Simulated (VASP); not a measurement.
# Tl2Te (P-3m1) in VASP: a series of runs, part 2 of 2

VASP 6.6.1. Earlier steps stand in the parts before.

## Step 3: Single point, PBE

This run uses another cell than the first one, of 38.06 Å³/atom.

INCAR reads:

```
SYSTEM = Tl2Te
PREC     = Accurate       ! precision mode
ENCUT    = 500            ! plane-wave cutoff, eV
EDIFF    = 1E-6           ! SCF threshold, eV
ISMEAR   = 0              ! smearing method
SIGMA    = 0.01           ! smearing width, eV
LREAL    = .FALSE.        ! projectors in reciprocal space
LASPH    = .TRUE.         ! aspherical terms in the spheres
NELM     = 120            ! most SCF steps
ALGO     = Normal         ! electronic algorithm
ISIF     = 2              ! what is computed and relaxed
LWAVE    = .FALSE.        ! write WAVECAR
LCHARG   = .TRUE.         ! write CHGCAR
GGA      = PE             ! functional
LELF     = .TRUE.         ! ELF
LVHAR    = .TRUE.       
NBANDS   = 23             ! bands
GGA_COMPAT= .FALSE.
```

KPOINTS reads:

```
regular mesh
0
G
  4 4 3
  0 0 0
```

POSCAR reads:

```
Tl2Te
1.0
    4.8410620915      0.0000000000      0.0000000000
   -2.4205310458      4.1924827525      0.0000000000
    0.0000000000      0.0000000000      5.6264257442
Te Tl
1 2
Direct
    0.0000000000      0.0000000000      0.0000000000
    0.3333333333      0.6666666667      0.2961709860
    0.6666666667      0.3333333333      0.7038290140
```

Potentials or basis: VASP PAW PBE potentials, release 64 (Te, Tl_d).

Command:

```sh
> cat potpaw_PBE.64/Te/POTCAR potpaw_PBE.64/Tl_d/POTCAR > POTCAR
> mpirun -np 1 vasp_std > vasp.out
```

OUTCAR:

```text
SYSTEM = Tl2Te
   PREC = Accurate
   ENCUT = 500
   EDIFF = 1E-6
   ISMEAR = 0
   LREAL = .FALSE.
   LASPH = .TRUE.
   NELM = 120
   ISIF = 2
   GGA = PE

 ion  position               nearest neighbor table
   1  0.000  0.000  0.000-   2 3.25   3 3.25   2 3.25   3 3.25   3 3.25   2 3.25
   2  0.333  0.667  0.296-   1 3.25   1 3.25   1 3.25   3 3.62   3 3.62   3 3.62
   3  0.667  0.333  0.704-   1 3.25   1 3.25   1 3.25   2 3.62   2 3.62   2 3.62

  LATTYP: Found a hexagonal cell.
 ALAT       =     4.8410620915
 C/A-ratio  =     1.1622296178

  Lattice vectors:

 A1 = (   4.8410620915,   0.0000000000,   0.0000000000)
 A2 = (  -2.4205310458,   4.1924827525,   0.0000000000)
 A3 = (   0.0000000000,   0.0000000000,   5.6264257442)

Analysis of symmetry for initial positions (statically):
=====================================================================
 Subroutine PRICEL returns:
 Original cell was already a primitive cell.

 Routine SETGRP: Setting up the symmetry group for a
 hexagonal supercell.

 Subroutine GETGRP returns: Found 12 space group operations
 (whereof 12 operations were pure point group operations)
 out of a pool of 24 trial point group operations.

The static configuration has the point symmetry D_3d.

Analysis of symmetry for dynamics (positions and initial velocities):
=====================================================================
 Subroutine PRICEL returns:
 Original cell was already a primitive cell.

 Routine SETGRP: Setting up the symmetry group for a
 hexagonal supercell.

 Subroutine GETGRP returns: Found 12 space group operations
 (whereof 12 operations were pure point group operations)
 out of a pool of 24 trial point group operations.

The dynamic configuration has the point symmetry D_3d.

 Subroutine INISYM returns: Found 12 space group operations
 (whereof 12 operations are pure point group operations),
 and found     1 'primitive' translations

----------------------------------------------------------------------------------------

                                     Primitive cell

  volume of cell :     114.1943

  direct lattice vectors                    reciprocal lattice vectors
     4.841062092  0.000000000  0.000000000     0.206566241  0.119261075  0.000000000
    -2.420531046  4.192482753  0.000000000     0.000000000  0.238522150  0.000000000
     0.000000000  0.000000000  5.626425744     0.000000000  0.000000000  0.177732729

  length of vectors
     4.841062092  4.841062091  5.626425744     0.238522150  0.238522150  0.177732729

  position of ions in fractional coordinates (direct lattice)
     0.000000000  0.000000000  0.000000000
     0.333333333  0.666666667  0.296170986
     0.666666667  0.333333333  0.703829014

  ion indices of the primitive-cell ions
   primitive index   ion index
                 1           1
                 2           2
                 3           3

----------------------------------------------------------------------------------------

 KPOINTS: regular mesh

Automatic generation of k-mesh.
 Grid dimensions read from file:
 generate k-points for:    4    4    3

 Generating k-lattice:

  Cartesian coordinates                     Fractional coordinates (reciprocal lattice)
     0.051641560  0.029815269  0.000000000     0.250000000  0.000000000  0.000000000
     0.000000000  0.059630538  0.000000000     0.000000000  0.250000000  0.000000000
     0.000000000  0.000000000  0.059244243     0.000000000  0.000000000  0.333333333

  Length of vectors
     0.059630538  0.059630538  0.059244243

  Shift w.r.t. Gamma in fractional coordinates (k-lattice)
     0.000000000  0.000000000  0.000000000

 Subroutine IBZKPT returns following result:
 ===========================================

 Found      9 irreducible k-points:

 Following reciprocal coordinates:
            Coordinates               Weight
  0.000000  0.000000  0.000000      1.000000
  0.250000  0.000000  0.000000      6.000000
  0.500000  0.000000  0.000000      3.000000
  0.250000  0.250000  0.000000      6.000000
  0.000000  0.000000  0.333333      2.000000
  0.250000  0.000000  0.333333      6.000000
  0.000000  0.250000  0.333333      6.000000
  0.500000  0.000000  0.333333      6.000000
  0.250000  0.250000  0.333333     12.000000
   k-points           NKPTS =      9   k-points in BZ     NKDIM =      9   number of bands    NBANDS=     23
   number of dos      NEDOS =    301   number of ions     NIONS =      3
   total plane-waves  NPLWV =  54432
   dimension x,y,z NGX =    36 NGY =   36 NGZ =   42
   dimension x,y,z NGXF=    72 NGYF=   72 NGZF=   84
   ions per type =               1   2
   NGX,Y,Z   is equivalent  to a cutoff of  12.36, 12.36, 12.41 a.u.
   NGXF,Y,Z  is equivalent  to a cutoff of  24.73, 24.73, 24.82 a.u.
 SYSTEM =  Tl2Te
   PREC   = accura    normal or accurate (medium, high low for compatibility)
   ISTART =      0    job   : 0-new  1-cont  2-samecut
   ICHARG =      2    charge: 1-file 2-atom 10-const
   ISPIN  =      1    spin polarized calculation?
   LNONCOLLINEAR =      F non collinear calculations
   LSORBIT =      F    spin-orbit coupling
   LASPH  =      T    aspherical Exc in radial PAW
   ENCUT  =  500.0 eV  36.75 Ry    6.06 a.u.   8.83  8.83 10.26*2*pi/ulx,y,z
   NELM   =    120;   NELMIN=  2; NELMDL= -5     # of ELM steps
   EDIFF  = 0.1E-05   stopping-criterion for ELM
   LREAL  =      F    real-space projection
   EDIFFG = 0.1E-04   stopping-criterion for IOM
   NSW    =      0    number of steps for IOM
   IBRION =     -1    ionic relax: 0-MD 1-quasi-New 2-CG
   NFREE  =      0    steps in history (QN), initial steepest desc. (CG)
   ISIF   =      2    stress and relaxation
   ISYM   =      2    0-nonsym 1-usesym 2-fastsym
   POTIM  = 0.5000    time-step for ionic-motion
   TEBEG  =    0.0;   TEEND  =   0.0 temperature during run
   PSTRESS=    0.0 pullay stress
   NELECT =      32.0000    total number of electrons
   NUPDOWN=      -1.0000    fix difference up-down
   EMIN   =  10.00;   EMAX   =-10.00  energy-range for DOS
   EFERMI =   0.00;   METHOD = LEGACY
   ISMEAR =     0;   SIGMA  =   0.01  broadening in eV -4-tet -1-fermi 0-gaus
   EFERMI_NEDOS =   21; number of points for ismear=-14 and -15
   IALGO  =     38    algorithm
   IMIX   =      4    mixing-type and parameters
     AMIX     =   0.40;   BMIX     =  1.00
     AMIX_MAG =   1.60;   BMIX_MAG =  1.00
  volume/ion in A,a.u.               =      38.06       256.87
  Fermi-wavevector in a.u.,A,eV,Ry     =   1.071297  2.024458 15.615104  1.147678
  Thomas-Fermi vector in A             =   2.207033
   LORBIT       =      0    0 simple, 1 ext, 2 COOP (PROOUT), +10 PAW based schemes
   GGA     = PE    functional components
   LHFCALC =     F    Hartree Fock is set to
   AEXX    =    0.0000 exact exchange contribution
   IVDW    =     0    specifies the selected vdW correction
   LEPSILON=     F    determine dielectric tensor
   LRPA    =     F    only Hartree local field effects (RPA)
 non-spin polarized calculation
 Gauss-broadening in eV      SIGMA  =   0.01
  energy-cutoff  :      500.00
  volume of cell :      114.19
 maximum number of plane-waves:      2943
 NGX is ok and might be reduce to    36
   NGX = 17   NGY = 17   NGZ = 21

 number of electron      31.9999999 magnetization

 Free energy of the ion-electron system (eV)
  ---------------------------------------------------
  ext. energy  EPLUGINS =         0.00000000
  ---------------------------------------------------
  free energy    TOTEN  =        -8.45592153 eV

  energy without entropy =       -8.45592153  energy(sigma->0) =       -8.45592153

 E-fermi :   4.4960     XC(G=0):  -8.5809

 val. band max:        4.4492515144   @ k =   0.0000   0.0000   0.0000
 cond. band min:       4.6693106133   @ k =   0.5000   0.0000   0.0000
 fundamental gap:      0.2200590988
 Fermi energy:         4.4960019543

 k-point     1 :       0.0000    0.0000    0.0000
  band No.  band energies     occupation
      1      -7.2605      2.00000
      2      -7.2605      2.00000
      3      -7.2037      2.00000
      4      -7.1540      2.00000
      5      -7.1540      2.00000
      6      -7.0814      2.00000
[... 15 lines left out ...]
     22       9.6249      0.00000
     23      10.8415      0.00000
[... 185 lines left out ...]
      1      -7.4822      2.00000
      2      -7.2289      2.00000
      3      -7.1681      2.00000
      4      -7.1610      2.00000
      5      -7.1442      2.00000
      6      -7.1103      2.00000
[... 15 lines left out ...]
     22      10.4123      0.00000
     23      11.2070      0.00000

------------------------ aborting loop because EDIFF is reached ----------------------------------------

  FORCE on cell =-STRESS in cart. coord.  units (eV):
  Direction    XX          YY          ZZ          XY          YZ          ZX
  --------------------------------------------------------------------------------------
  -------------------------------------------------------------------------------------
  Total        0.1495997      0.1495997      0.1396975     -0.0000000      0.0000000     -0.0000000
  in kB        2.0989248      2.0989248      1.9599933     -0.0000000      0.0000000     -0.0000000
  external PRESSURE =       2.0526143 kB  Pullay stress =       0.0000000 kB

 VOLUME and BASIS-vectors are now :
 -----------------------------------------------------------------------------
  energy-cutoff  :      500.00
  volume of cell :      114.19
      direct lattice vectors                 reciprocal lattice vectors
     4.841062092  0.000000000  0.000000000     0.206566241  0.119261075  0.000000000
    -2.420531046  4.192482753  0.000000000     0.000000000  0.238522150  0.000000000
     0.000000000  0.000000000  5.626425744     0.000000000  0.000000000  0.177732729

 POSITION                                       TOTAL-FORCE (eV/Angst)
 -----------------------------------------------------------------------------------
      0.00000      0.00000      0.00000         0.000000      0.000000      0.000000
     -0.00000      2.79499      1.66638        -0.000000     -0.000000      0.017927
      2.42053      1.39749      3.96004         0.000000      0.000000     -0.017927
 -----------------------------------------------------------------------------------
    total drift:                                0.000000      0.000000     -0.000000

  FREE ENERGIE OF THE ION-ELECTRON SYSTEM (eV)
  ---------------------------------------------------
  free  energy   TOTEN  =        -8.4559215306 eV

  energy  without entropy=       -8.4559215306  energy(sigma->0) =       -8.45592153
```

Wall time 26 s (1 thread of Intel Xeon (Emerald Rapids), shared host); peak memory 0.23 GiB.

Results:

```
Free energy            : -8.4559 eV
Pressure               : 0.2 GPa
Largest force          : 0.018 eV/Å
Band gap on the k mesh : 0.22 eV (least direct gap 0.57 eV)
```

Forces in eV/Å, atoms in the order of the input:
```
Te   0.000  0.000  0.000
Tl   0.000  0.000  0.018
Tl   0.000  0.000 -0.018
```

Caveat: spin-orbit coupling is left out, which moves the levels of the heavy elements.
